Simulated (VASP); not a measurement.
Write the native input for VASP 6.6.1 that does the following.

```
Task                   : single point
Functional             : LDA
Potentials or basis    : VASP PAW LDA potentials, release 64 (Ba_sv, S, Cd, Tl_d, Au)
Cutoff                 : 520 eV
k mesh                 : 4 × 4 × 1
Occupations            : fermi-dirac, width 0.1 eV
Spin                   : no spin polarisation
Dipole correction      : no
Further INCAR settings : ALGO = Fast; EDIFF = 1e-07; NBANDS = 63
```

The structure of BaTlCdAuS (an interface model) lies in POSCAR:

```
BaTlCdAuS
1.0
   -4.4984350000      0.0364380000      0.0297770000
   -2.2807740000      3.8917790000      0.0713240000
    0.1027900000     -0.2249480000    -15.7662010000
Ba S Cd Tl Au
2 2 2 2 2
Direct
    0.3787640075      0.8146690832      0.8262995577
    0.0574113480      0.4741645796      0.5824444235
    0.9982779014      0.5665891577      0.9486727415
    0.6205258782      0.2036318550      0.7051714130
    0.8115007417      0.4859399260      0.2991680898
    0.4671094452      0.1632773927      0.0949733366
    0.4529980909      0.1293720171      0.4231228724
    0.1105265696      0.8706752480      0.1826155959
    0.0930959810      0.8203073512      0.3774968187
    0.7915532301      0.5214560807      0.1259288407
```

The cell was built by a generator and needn't be a form met in nature.

The input as run:

INCAR

```
SYSTEM = BaTlCdAuS
  ALGO = Fast
  EDIFF = 1E-7
  ENCUT = 520
  ISIF = 2
  ISMEAR = -1
  LASPH = .True.
  LCHARG = .True.
  LELF = .True.
  LREAL = .False.
  LVHAR = .True.
  LWAVE = .False.
  NBANDS = 63
  NELM = 60
  PREC = Accurate
  SIGMA = 0.1
```

KPOINTS

```
k-points
0
Gamma
  4 4 1
  0 0 0
```

Potentials or basis: VASP PAW LDA potentials, release 64 (Ba_sv, S, Cd, Tl_d, Au).

The run is started by

```bash
$ cat potpaw_LDA.64/Ba_sv/POTCAR potpaw_LDA.64/S/POTCAR potpaw_LDA.64/Cd/POTCAR potpaw_LDA.64/Tl_d/POTCAR potpaw_LDA.64/Au/POTCAR > POTCAR
$ mpirun -np 1 vasp_std > vasp.out
```

Results of the run:

- Pressure: 2.7 GPa
- Largest force: 2.246 eV/Å
- Band gap on the k mesh: none (metal or under the smearing width)

Caveat: the k mesh is coarse (spacing up to 0.41 Å⁻¹), so the values aren't converged.

Wall time 4 min on 1 thread of AMD EPYC 9R45 (Zen 5), with other jobs on the host, peak memory 0.39 GiB.
